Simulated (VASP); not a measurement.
```xyz
17
Lattice="5.5764 0.0000 0.0000 0.0000 5.5764 0.0000 0.0000 0.0000 20.1059" Properties=species:S:1:pos:R:3 pbc="T T T"
Pd     1.3941     1.3941     7.0956
Pd     4.1823     1.3941     7.0956
Pd     1.3941     4.1823     7.0956
Pd     4.1823     4.1823     7.0956
Pd     0.0000     0.0000     9.0672
Pd     2.7882     0.0000     9.0672
Pd     0.0000     2.7882     9.0672
Pd     2.7882     2.7882     9.0672
Pd     1.3941     1.3941    11.0387
Pd     4.1823     1.3941    11.0387
Pd     1.3941     4.1823    11.0387
Pd     4.1823     4.1823    11.0387
Pd     0.0000     0.0000    13.0103
Pd     2.7882     0.0000    13.0103
Pd     0.0000     2.7882    13.0103
Pd     2.7882     2.7882    13.0103
H      0.0000     0.0000    14.7335
```

Method: PBE GGA, VASP's PBE PAW potentials (set 64) (plane waves; VASP 6.6.1). Run with PREC = Normal, EDIFF = 1E-5, 400 eV cut-off, 5×5×1 Γ-centred mesh, first-order Methfessel-Paxton smearing of 0.10 eV, potentials Pd H.

Problem. The ions are relaxed. What does this cell relax into?

Solution. 
```xyz
17
Lattice="5.5764 0.0000 0.0000 0.0000 5.5764 0.0000 0.0000 0.0000 20.1059" Properties=species:S:1:pos:R:3 pbc="T T T"
Pd     1.3871     1.3871     7.1379
Pd     4.1894     1.3871     7.1379
Pd     1.3871     4.1894     7.1379
Pd     4.1894     4.1894     7.1379
Pd     5.5764     0.0000     9.1034
Pd     2.7882     0.0000     9.0854
Pd     5.5764     2.7882     9.0854
Pd     2.7882     2.7882     9.0427
Pd     1.3984     1.3984    11.0368
Pd     4.1780     1.3984    11.0368
Pd     1.3984     4.1780    11.0368
Pd     4.1780     4.1780    11.0368
Pd     5.5764     0.0000    13.0189
Pd     2.7882     0.0000    12.9940
Pd     5.5764     2.7882    12.9940
Pd     2.7882     2.7882    12.9903
H      5.5764     0.0000    14.5674
```

Problem. How much energy does the relaxation gain?

Solution. The energy (σ→0) changes by -11.1 meV/atom, in 11 ionic steps.

The cell is a thin slab with vacuum, built from Pd (fcc): (100) face, H adsorbed.
